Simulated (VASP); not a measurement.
Level: r2SCAN meta-GGA, VASP's PBE PAW potentials (set 64) (plane waves; VASP).

VASP input:

### POSCAR
```
Ni3Al
3.5265830
  0.9999998721   0.0000000000   0.0000000000
  0.0000000000   0.9999998721   0.0000000000
  0.0000000000   0.0000000000   0.9999998721
Al Ni
1 3
Cart
  0.0000000000   0.0000000000   0.0000000000
  0.0000000000   0.4999999360   0.4999999360
  0.4999999360   0.0000000000   0.4999999360
  0.4999999360   0.4999999360   0.0000000000
```

INCAR:
```
# general
SYSTEM  = Ni3Al
PREC    = Accurate
ENCUT   = 520   # plane-wave cut-off (eV)
LREAL   = .FALSE.
LASPH   = .TRUE.

# electronic loop
EDIFF   = 1E-7   # SCF stop (eV)
NELM    = 100   # most electronic steps
ALGO    = Normal   # blocked Davidson
LMAXMIX = 4   # l cut-off of mixed one-centre charges
LMIXTAU = .TRUE.

# smearing
ISMEAR  = -5   # tetrahedra, Bloechl

# functional
METAGGA = R2SCAN

# spin
ISPIN   = 2   # spin-polarised
MAGMOM  = -0.0 3*0.3

# ions
ISIF    = 2

# output
LWAVE   = .FALSE.
LCHARG  = .FALSE.
LORBIT  = 11
NEDOS   = 601   # DOS grid

# other
LEFG    = .TRUE.
```

File KPOINTS:
```
Automatic mesh
0
Gamma
10 10 10
0 0 0
```

File KPOINTS_OPT:
```
k-points along high-symmetry lines
10
Line-mode
Reciprocal
  0.000000   0.000000   0.000000 ! GAMMA
  0.000000   0.500000   0.000000 ! X

  0.000000   0.500000   0.000000 ! X
  0.500000   0.500000   0.000000 ! M

  0.500000   0.500000   0.000000 ! M
  0.000000   0.000000   0.000000 ! GAMMA

  0.000000   0.000000   0.000000 ! GAMMA
  0.500000   0.500000   0.500000 ! R

  0.500000   0.500000   0.500000 ! R
  0.000000   0.500000   0.000000 ! X

  0.500000   0.500000   0.500000 ! R
  0.500000   0.500000   0.000000 ! M
```

POTCAR, in this order: Al Ni (PBE.64 set). Program: vasp_std.

Question: What will the output report for the number of irreducible k-points (NKPTS), largest plane-wave count, number of space-group operations, FFT grid (NGX, NGY, NGZ)?

Answer: 
```
Quantity                                      Result
--------------------------------------  ------------
number of irreducible k-points (NKPTS)            56
largest plane-wave count                        1208
number of space-group operations                  48
FFT grid (NGX, NGY, NGZ)                28 × 28 × 28
```

The compound is Ni3Al in the L1_2 structure. It was relaxed first.
